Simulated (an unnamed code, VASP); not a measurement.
## HC2F (H-CC-F chair, 1 layer) in two plane-wave programs

Aim: how closely do two programs agree when they are given the same cell, functional and k mesh? Of the first pair: The structure shown is the start of the unnamed-code relaxation below; VASP solves that cell, so the two are compared at the walk's first step.

Main program and level: unnamed code; plane waves, with VASP 6.6.1 beside it; PBE.

### Step 1. Starting point

The cell holds 4 atoms: 1 F, 2 C and 1 H. Its edges and angles: a = 2.508 Å, b = 2.508 Å, c = 24.907 Å, α = 90.0°, β = 90.0°, γ = 120.0°. Vacuum lies along c.

### Step 2. The unnamed code: relaxation, PBE

The unnamed code runs on its default PAW (the set named soft_2) files.

The two programs are compared at the cell with which this relaxation starts, whose forces are those of its first step.

Contents of input.yaml:

```yaml
crystal:
  lattice:
    - [2.508, 0.0, 0.0]
    - [-1.254, 2.1719917127, 0.0]
    - [0.0, 0.0, 24.9066666667]
  atoms:
    - { symbol: F, position: [0.6666666667, 0.3333333333, 0.4416488223] }
    - { symbol: C, position: [0.6666666667, 0.3333333333, 0.4950481799] }
    - { symbol: C, position: [0.3333333333, 0.6666666667, 0.5153907923] }
    - { symbol: H, position: [0.3333333333, 0.6666666667, 0.5583511777] }
kpoints:
  mp_grid: { grid: [12, 12, 1] }
hamiltonian:
  xc: pbe
scf:
  occupations: { method: fermi_dirac, width: 0.05 }
  convergence: { dr2_threshold: 1.0e-08 }
efield:
  axis: 3
  dipole_correction: true
  ramp_position: 0.97
  ramp_width: 0.04
relax:
  f_tol: 0.01
  cell: { fix: [c, alpha, beta] }
output:
  write_potential: true
  write_density: true
  volumetric_format: npy
```

Started as:

```console
dft run input.yaml --threads 4 --pin off --max-ram 8192MiB --backend cpu --events-out ev --progress --plain --runs-dir out
```

Numbers of over 12 decimals in the logs are rounded to 6 here.

The log of the run:

```text
Warning: relax.cell: scf.convergence.dr2_threshold = 1e-8 eV is looser than the 4e-10 eV advised for a relaxation that steers and ends on the stress (1e-10 eV for each atom of the cell: 4). What an SCF threshold leaves in a stress goes as its square root, and in the free energy as the threshold itself, and one threshold admits the most on a small cell: [figures from the program's tests cut] Set scf.convergence.dr2_threshold to 4e-10 eV or tighter. The threshold is an SCF's pass mark: one that does not reach it within its budget of iterations ends unconverged, or closes short of it on a stop that the run arms, and scf.convergence.dr2_threshold's page says what that costs each kind of run
Engine: dft, aarch64-unknown-linux-gnu
Pseudopotentials: kind: paw
Pseudopotential: F, paw, valence charge 7, recommended cutoff 420 eV (normal), F.paw
Pseudopotential: C, paw, valence charge 4, recommended cutoff 420 eV (normal), C.paw
Pseudopotential: H, paw, valence charge 1, recommended cutoff 420 eV (normal), H.paw
Functional definition: PBE
  parameter kappa = 0.804
  parameter beta = 0.066725
  exchange = pbe_x(kappa = kappa, mu = beta*pi^2/3)
  correlation = pbe_c(beta = beta)
Crystal: 4 atoms, lattice volume = 135.675 Å³
Basis set: ecut = 420 eV, 2645 PW (Γ), exchange–correlation on 36×36×360 points (8 copies of the dense FFT grid, shifted against one another)
Bands: 12, of which v1, the nominal top of the filled ones, is band 8 counted from 1 (7 counted from 0)
Symmetry: 6 space group operations
Space group: P3m1 (ITA 156), of the structure as read, at distance tolerance 5.1e-5 Å
k-points: 19 of 144 (time reversal used)
Non-local potential: F, projectors of the file, l = 0: 2, l = 1: 2, l = 2: 1
Non-local potential: C, projectors of the file, l = 0: 2, l = 1: 2, l = 2: 1
Non-local potential: H, projectors of the file, l = 0: 2, l = 1: 1
PAW form: soft (Blöchl's): semilocal exchange-correlation on the pseudo side does not see the compensation charge
PAW one-centre angular grid: F, 110 points (default); XC on 64 Gauss nodes
PAW one-centre angular grid: C, 110 points (default); XC on 64 Gauss nodes
PAW one-centre angular grid: H, 110 points (default); XC on 64 Gauss nodes
Initial density: superposition of atomic densities (neutral atoms: chi_scale 0, normalization atom), corrected by the library's trained network
Initial wavefunctions: pseudopotential atomic-orbital guess
Functional: x = pbe(κ = 0.804, μ = 0.219515), c = pbe(β = 0.066725)
SCF iter   1: F=—  HF=-1325.085368 eV  |F-HF|=—  |Δ(HF+E_count)|=         —  Δρ=4.51e-3  dr2=7.92e-2  ethr=1.77e-3  p=0.078 e·Å  D=1.04e-1 V/Å  ΔV_dip=-2.60 eV  dr2_dipole=1.75e-2  V_vac-E_F(+/−)=2.94/5.54 eV  ⟨swp⟩=7.1  Hψ=1681  notcnv=0
efield: sawtooth ramp at fractional position 0.9700 (set: `efield.ramp_position`, or a place that a band, a saddle search or an elastic batch's reference lends), width 0.0400; the density the first Hamiltonian is built on has a dipole p = 0.078 e·Å; the dipole correction subtracts the counter field D = 1.04e-1 V/Å, which shifts the + side's vacuum level by -2.60 eV against the − side's; the planar-averaged density in the ramp window peaks in size at 6.0e-6 e/Å³
preconditioner: auto → none  [insulator: Δε(μ)=2.851 eV  Ē_g=17.093 eV  σ=0.050 eV  W_gap=1.00  n_scr=14 (ndim 8)  ℏωp=12.8 eV  f_vac=0.773  D(μ)=0.00/eV (n_scr^D=0)  ε∞_Penn≈1.6]
SCF iter   2: F=—  HF=-1325.095302 eV  |F-HF|=—  |Δ(HF+E_count)|=   9.93e-3  Δρ=7.31e-3  dr2=1.36e-1  ethr=4.95e-4  p=0.159 e·Å  D=2.12e-1 V/Å  ΔV_dip=-5.29 eV  dr2_dipole=1.42e-2  V_vac-E_F(+/−)=1.90/7.19 eV  ⟨swp⟩=4.1  Hψ=698  notcnv=0
SCF iter   3: F=—  HF=-1325.066051 eV  |F-HF|=—  |Δ(HF+E_count)|=   2.93e-2  Δρ=2.34e-3  dr2=4.61e-3  ethr=4.95e-4  p=0.128 e·Å  D=1.70e-1 V/Å  ΔV_dip=-4.24 eV  dr2_dipole=3.00e-8  V_vac-E_F(+/−)=2.26/6.49 eV  ⟨swp⟩=3.6  Hψ=478  notcnv=0
SCF iter   4: F=—  HF=-1325.066684 eV  |F-HF|=—  |Δ(HF+E_count)|=   6.33e-4  Δρ=2.71e-4  dr2=7.73e-5  ethr=2.88e-5  p=0.138 e·Å  D=1.84e-1 V/Å  ΔV_dip=-4.58 eV  dr2_dipole=1.25e-6  V_vac-E_F(+/−)=2.01/6.59 eV  ⟨swp⟩=3.4  Hψ=557  notcnv=0
SCF iter   5: F=—  HF=-1325.066690 eV  |F-HF|=—  |Δ(HF+E_count)|=   5.58e-6  Δρ=1.06e-4  dr2=8.50e-6  ethr=4.83e-7  p=0.138 e·Å  D=1.85e-1 V/Å  ΔV_dip=-4.60 eV  dr2_dipole=5.01e-8  V_vac-E_F(+/−)=2.01/6.61 eV  ⟨swp⟩=2.4  Hψ=424  notcnv=0
SCF iter   6: F=—  HF=-1325.066702 eV  |F-HF|=—  |Δ(HF+E_count)|=   1.24e-5  Δρ=3.77e-5  dr2=1.86e-6  ethr=5.31e-8  p=0.138 e·Å  D=1.84e-1 V/Å  ΔV_dip=-4.59 eV  dr2_dipole=6.06e-9  V_vac-E_F(+/−)=2.01/6.60 eV  ⟨swp⟩=2.8  Hψ=423  notcnv=0
[...]
SCF 8 converged in 6 iterations: F = -1325.189274 eV  dr2 = 4.52e-9
relax step   8: F+E_penalty+E_count = -1325.18927413 eV  Δ(F+E_penalty+E_count) = +1.059e-4 eV  max|allowed force component| = 3.020e-4 eV/Å  Δτ_max = 0.0003 Å  P = +0.001 GPa  Ω = 142.825 Å³  energy of the carried Pulay correction = -5.491e-4 eV  fix = [c, alpha, beta]  reactions: c +0.001 GPa  (6 SCF iters, accepted)
iter 1 solved again at ethr=1.07e-6 eV; its pass at ethr=3.10e-3 eV (dr2=1.71e-4 eV) is discarded
SCF iter   1: F=—  HF=-1325.189798 eV  |F-HF|=—  |Δ(HF+E_count)|=         —  Δρ=2.31e-5  dr2=8.77e-8  ethr=1.07e-6  p=0.152 e·Å  D=1.93e-1 V/Å  ΔV_dip=-4.80 eV  dr2_dipole=1.21e-10  V_vac-E_F(+/−)=2.28/7.08 eV  ⟨swp⟩=3.7  Hψ=2378  notcnv=0
efield: sawtooth ramp at fractional position 0.9700 (set: `efield.ramp_position`, or a place that a band, a saddle search or an elastic batch's reference lends), width 0.0400; the density the first Hamiltonian is built on has a dipole p = 0.152 e·Å; the dipole correction subtracts the counter field D = 1.93e-1 V/Å, which shifts the + side's vacuum level by -4.80 eV against the − side's; the planar-averaged density in the ramp window peaks in size at 8.5e-6 e/Å³
eigensolver tolerance schedule: the retry pair's looser diagonalisation over-reported the residual by 1943.95 of it (diagonalisation noise at 2.02 of the residual, at the tolerance the schedule requests for it); recorded, not acted on — ethr = c·dr2/N_el stays at c = 1.0e-1
preconditioner: auto → none  [insulator: Δε(μ)=2.632 eV  Ē_g=15.894 eV  σ=0.050 eV  W_gap=1.00  n_scr=14 (ndim 8)  ℏωp=12.4 eV  f_vac=0.777  D(μ)=0.00/eV (n_scr^D=0)  ε∞_Penn≈1.6]
SCF iter   2: F=—  HF=-1325.189854 eV  |F-HF|=—  |Δ(HF+E_count)|=   5.62e-5  Δρ=1.07e-5  dr2=1.68e-8  ethr=5.48e-10  p=0.152 e·Å  D=1.93e-1 V/Å  ΔV_dip=-4.80 eV  dr2_dipole=2.51e-10  V_vac-E_F(+/−)=2.28/7.07 eV  ⟨swp⟩=3.3  Hψ=520  notcnv=0
SCF iter   3: F=—  HF=-1325.189880 eV  |F-HF|=—  |Δ(HF+E_count)|=   2.65e-5  Δρ=3.51e-6  dr2=1.93e-8  ethr=6.25e-11  p=0.152 e·Å  D=1.93e-1 V/Å  ΔV_dip=-4.80 eV  dr2_dipole=2.14e-9  V_vac-E_F(+/−)=2.28/7.07 eV  ⟨swp⟩=16.1  Hψ=2081  notcnv=0
iter 4 met the thresholds in force, and the SCF goes on: an eigenvalue changes by 19.77 meV, over its tolerance of 3.16 meV (output.eigenvalues, Limitations)
SCF iter   4: F=-1325.189885 eV  HF=-1325.189883 eV  |F-HF|=2.09e-6  |Δ(HF+E_count)|=   2.39e-6  Δρ=1.90e-6  dr2=4.08e-9  ethr=6.25e-11  p=0.152 e·Å  D=1.93e-1 V/Å  ΔV_dip=-4.80 eV  dr2_dipole=5.15e-10  V_vac-E_F(+/−)=2.28/7.07 eV  ⟨swp⟩=9.2  Hψ=1791  notcnv=0
SCF iter   5: F=-1325.189885 eV  HF=-1325.189884 eV  |F-HF|=4.57e-7  |Δ(HF+E_count)|=   1.64e-6  Δρ=5.54e-7  dr2=1.23e-10  ethr=2.55e-11  p=0.152 e·Å  D=1.93e-1 V/Å  ΔV_dip=-4.80 eV  dr2_dipole=5.48e-12  V_vac-E_F(+/−)=2.28/7.07 eV  ⟨swp⟩=9.4  Hψ=1719  notcnv=0
SCF 9 converged in 5 iterations: F = -1325.189885 eV  dr2 = 1.23e-10
relax step   9: F+E_penalty+E_count = -1325.18988483 eV  Δ(F+E_penalty+E_count) = -6.107e-4 eV  max|allowed force component| = 4.150e-4 eV/Å  Δτ_max = 0.0000 Å  P = +0.004 GPa  Ω = 142.825 Å³  fix = [c, alpha, beta]  reactions: c +0.001 GPa  stress off target by 5.19e-3 GPa on what of the cell is left free  SCF on the basis re-selected at this cell (its energy is not comparable with the rows above)  (5 SCF iters)
basis re-selected at this cell: Δ(F+E_penalty+E_count) = -6.107e-4 eV, ΔP = +0.003 GPa vs the last step (what re-selecting the basis moved, of the pressure what is left beyond the Pulay correction that the steps carried, after the strain that the cell walked since its last selection, with what the two solves' SCF thresholds leave and, on support functions, any second-order correction that the steps lacked; it is no m [...]
WARN: The output density's exchange-correlation potential varies sharply where the density is thin. Do not read a vacuum level from v_tot or v_xc, or from such a field of the output density. On a cell that repeats whose density bears no net charge and no dipole along the vacuum's axis use v_es (v_loc + v_h of the components); under efield.dipole_correction with no amplitude use v_es + v_field, which holds any externa [...]
SCF converged after 5 iterations
an eigenvalue changed by more than its tolerance at an iteration that met the thresholds in force, so the SCF went on 1 time: the last check found none over its tolerance
Free energy (F): -1325.189885 eV
Harris-Foulkes:  -1325.189884 eV  (|F-HF|=4.57e-7)
Internal energy: -1325.189885 eV  (E = F + TS)
E sigma→0 (E₀):  -1325.189885 eV
Fermi energy:    -2.509699 eV
Dipole field:    D = 0.192650 V/Å  (p = 0.152058 e·Å, saw-weighted, corrected)
Work function:   Φ+ = 2.2760 eV   Φ− = 7.0742 eV
Levels:          The Fermi level and band energies are counted from a zero that moves with the ramp; work functions are not
--- Per-component energies (eV) ---
  E_band       = -200.021337
  E_kinetic    = 401.099001
  E_local      = -13109.765379  (includes V_loc(G=0)·N_el)
  E_nonlocal   = 128.144986
  E_hartree    = 6345.973177
  E_xc         = -184.528095
  E_vxc        = -232.569610  (∫ρ·V_xc dr)
  E_paw        = -399.178473  (= ΣΔE_a)
  E_vpaw       = -79.646375  (= ΣTr[D̂ρ^β])
  E_aug_tail   = 0.000689  (compensation charges beyond the density's cutoff)
  E_efield     = 0.014647  (sawtooth field / dipole correction)
  E_vefield    = 0.769033  (∫n·V_field dr)
  E_ewald      = 5493.049563
  E_smearing   = -0.000000  (= −TS)
  E_closure    = 0.000000  (closes the sum)
  Σ components = -1325.189885   (vs F -1325.189885, Δ=0.00e0)
--- Forces (eV/Å), atoms counted from 1 ---
  atom   1  F     -0.00000000     0.00000000     0.00003432
  atom   2  C     -0.00000000    -0.00000000    -0.00041377
  atom   3  C     -0.00000000     0.00000000     0.00016384
  atom   4  H     -0.00000000    -0.00000000     0.00022033
  max |Σ_I F_I| component: 4.71e-6 eV/Å
--- Stress (GPa, compression-positive) ---
        0.005195      -0.000000       0.000000
       -0.000000       0.005195      -0.000000
        0.000000      -0.000000       0.000693
  P = ⅓ Tr σ = 0.0037 GPa (0.037 kbar)
--- Band table (eV; the first three rows and the last of 19) ---
  k-point 0: bands = [... 4 lower, -6.9381, -6.9381, -3.8431, -3.8431, -1.2092, 0.1090, 1.0836, 2.2869]
  k-point 1: bands = [... 4 lower, -7.2791, -7.0741, -4.3595, -4.0368, -1.0051, 0.3215, 1.3096, 2.5285]
  k-point 2: bands = [... 4 lower, -8.0232, -7.4463, -5.3694, -4.4506, -0.4311, 0.9466, 1.9310, 2.9652]
  k-point 18: bands = [... 4 lower, -9.9087, -9.7551, -7.1662, -6.2851, 4.2374, 4.6204, 6.1942, 8.2717]
--- Relaxed structure (7 steps of the walk, 6 accepted, 2 SCFs on fresh bases) ---
  F+E_penalty+E_count = -1325.18988483 eV   max|allowed force component| = 4.150e-4 eV/Å   (the final SCF, on the basis selected at the relaxed cell)
  cell:  # Å, volume = 142.8245 Å³
    - [2.573228, 2.4139215632039046e-18, 0]
    - [-1.286614, 2.228481, 0]
    - [0, 0, 24.9066666667]
  atoms:
    - { symbol: F, position: [0.666667, 0.333333, 0.440589] }
    - { symbol: C, position: [0.666667, 0.333333, 0.495760] }
    - { symbol: C, position: [0.333333, 0.666667, 0.514860] }
    - { symbol: H, position: [0.333333, 0.666667, 0.559230] }
```

Wall time 8.1 s (4 threads of Arm Neoverse V2, shared host); peak memory 0.43 GiB.

[end of part 1 of 2]

[Lines on the potential files, build, host, timing and source positions are cut from VASP's logs without a mark.]

[Logs are printed without paths, hosts, clocks, repeated set-up lines and the standing remarks that a program may print on its own settings, such as how far it seeks lower states.]

[Hosts, paths, dates, database ids (printed as entryN), source tags and the programs' standing remarks are cut or masked in the printed files.]

[VASP runs that did not converge can be left out without a line of their own.]
